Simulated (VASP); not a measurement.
Level of theory: PBEsol GGA, VASP's PBE PAW potentials (set 64) (plane waves; VASP).

VASP input:

INCAR:
```
SYSTEM = HgTe
PREC = Accurate
ENCUT = 500
EDIFF = 1E-6
NELM = 100
ALGO = Normal
LREAL = .FALSE.
LASPH = .TRUE.
ISMEAR = 1
SIGMA = 0.1
GGA = PS
LMAXMIX = 6
LWAVE = .FALSE.
LCHARG = .FALSE.
IBRION = 2
ISIF = 3
NSW = 30
EDIFFG = -0.01
LATTICE_CONSTRAINTS = .FALSE. .FALSE. .TRUE.
```

KPOINTS:
```
Automatic mesh
0
Gamma
5 7 7
0 0 0
```

File POSCAR:
```
HgTe
1
    6.3719943839     0.0000000000     0.0000000000
    0.0000000000     4.5180830765     0.0000000000
    0.0000000000     0.0000000000     4.7007546940
Hg Te
2 2
Direct
  0.0046080197   0.0000000000   0.0000000000
  0.5046080197   0.5000000000   0.5000000000
  0.2453919803   0.0000000000   0.5000000000
  0.7453919803   0.5000000000   0.0000000000
```

POTCAR, in this order: Hg Te (PBE.64 set). Program: vasp_std.

The resulting files:

File OUTCAR:
```
 ion  position               nearest neighbor table
   1  0.005  0.000  0.000-   4 2.80   4 2.80   3 2.81   3 2.81
   2  0.505  0.500  0.500-   3 2.80   3 2.80   4 2.81   4 2.81
   3  0.245  0.000  0.500-   2 2.80   2 2.80   1 2.81   1 2.81
   4  0.745  0.500  0.000-   1 2.80   1 2.80   2 2.81   2 2.81
  LATTYP: Found a simple orthorhombic cell.
 ALAT       =     4.5180830765
 B/A-ratio  =     1.0404312215
 C/A-ratio  =     1.4103313897
 Subroutine PRICEL returns following result:
  LATTYP: Found a body centered orthorhombic cell.
 ALAT       =     4.5180830765
 B/A-ratio  =     1.0404312215
 C/A-ratio  =     1.4103313897
 Subroutine GETGRP returns: Found  4 space group operations
The static configuration has the point symmetry C_2v.
The dynamic configuration has the point symmetry C_2v.
 Subroutine INISYM returns: Found  4 space group operations
 Subroutine IBZKPT returns following result:
 Found     48 irreducible k-points:

 Following reciprocal coordinates:
            Coordinates               Weight
  0.000000  0.000000  0.000000      1.000000
  0.200000  0.000000  0.000000      2.000000
  0.400000  0.000000  0.000000      2.000000
  0.000000  0.142857  0.000000      2.000000
  0.200000  0.142857  0.000000      4.000000
  0.400000  0.142857  0.000000      4.000000
  0.000000  0.285714  0.000000      2.000000
  0.200000  0.285714  0.000000      4.000000
  0.400000  0.285714  0.000000      4.000000
  0.000000  0.428571  0.000000      2.000000
  0.200000  0.428571  0.000000      4.000000
  0.400000  0.428571  0.000000      4.000000
  0.000000  0.000000  0.142857      2.000000
  0.200000  0.000000  0.142857      4.000000
  0.400000  0.000000  0.142857      4.000000
  0.000000  0.142857  0.142857      4.000000
  0.200000  0.142857  0.142857      8.000000
...
```

OSZICAR:
```
       N       E                     dE             d eps       ncg     rms          rms(c)
DAV:   1     0.232550812433E+03    0.23255E+03   -0.15707E+04  2112   0.138E+03
DAV:   2     0.330451131880E+01   -0.22925E+03   -0.22342E+03  2334   0.313E+02
DAV:   3    -0.903064475076E+01   -0.12335E+02   -0.12272E+02  2544   0.720E+01
DAV:   4    -0.919799315204E+01   -0.16735E+00   -0.16728E+00  2652   0.783E+00
DAV:   5    -0.919951855653E+01   -0.15254E-02   -0.15253E-02  2550   0.783E-01    0.111E+01
DAV:   6    -0.874532482833E+01    0.45419E+00   -0.12639E+00  2244   0.133E+01    0.857E+00
DAV:   7    -0.873372659895E+01    0.11598E-01   -0.41617E-01  2274   0.390E+00    0.294E+00
DAV:   8    -0.872692936785E+01    0.67972E-02   -0.53006E-02  2262   0.248E+00    0.943E-01
DAV:   9    -0.872688834282E+01    0.41025E-04   -0.45520E-03  2424   0.715E-01    0.301E-01
DAV:  10    -0.872678061079E+01    0.10773E-03   -0.57905E-04  2436   0.236E-01    0.523E-02
DAV:  11    -0.872679189305E+01   -0.11282E-04   -0.23384E-04  2240   0.132E-01    0.531E-02
DAV:  12    -0.872678686522E+01    0.50278E-05   -0.20841E-05  2334   0.458E-02    0.371E-02
DAV:  13    -0.872678530407E+01    0.15611E-05   -0.14514E-05  2316   0.255E-02    0.211E-02
DAV:  14    -0.872678568597E+01   -0.38190E-06   -0.15524E-06  1650   0.847E-03
   1 F= -.87267857E+01 E0= -.87267259E+01  d E =-.872679E+01
```

OUTCAR:
```
------------------------ aborting loop because EDIFF is reached ----------------------------------------
  FORCE on cell =-STRESS in cart. coord.  units (eV):
  Direction    XX          YY          ZZ          XY          YZ          ZX
  --------------------------------------------------------------------------------------
  Total        0.9513926      1.3914420      0.0044315      0.0000000      0.0000000      0.0000000
  in kB       11.2634945     16.4732207      0.0524646      0.0000000      0.0000000      0.0000000
  external PRESSURE =       9.2630599 kB  Pullay stress =       0.0000000 kB
  volume of cell :      135.33
      direct lattice vectors                 reciprocal lattice vectors
     6.371994384  0.000000000  0.000000000     0.156936736  0.000000000  0.000000000
     0.000000000  4.518083076  0.000000000     0.000000000  0.221332805  0.000000000
     0.000000000  0.000000000  4.700754694     0.000000000  0.000000000  0.212731798
 POSITION                                       TOTAL-FORCE (eV/Angst)
 -----------------------------------------------------------------------------------
      0.02936      0.00000      0.00000        -0.000831      0.000000     -0.000000
      3.21536      2.25904      2.35038        -0.000831     -0.000000     -0.000000
      1.56364      0.00000      2.35038         0.000831      0.000000      0.000000
      4.74963      2.25904      0.00000         0.000831      0.000000      0.000000
 -----------------------------------------------------------------------------------
    total drift:                               -0.001928     -0.000000      0.000000
  FREE ENERGIE OF THE ION-ELECTRON SYSTEM (eV)
  ---------------------------------------------------
  free  energy   TOTEN  =        -8.7267856860 eV

  energy  without entropy=       -8.7266064111  energy(sigma->0) =       -8.72672593

 reached required accuracy - stopping structural energy minimisation
```
(Selected blocks of OUTCAR.)

The compound is HgTe in the zinc blende structure. This cell is a film held at an in-plane strain of -2 % and -2 %.
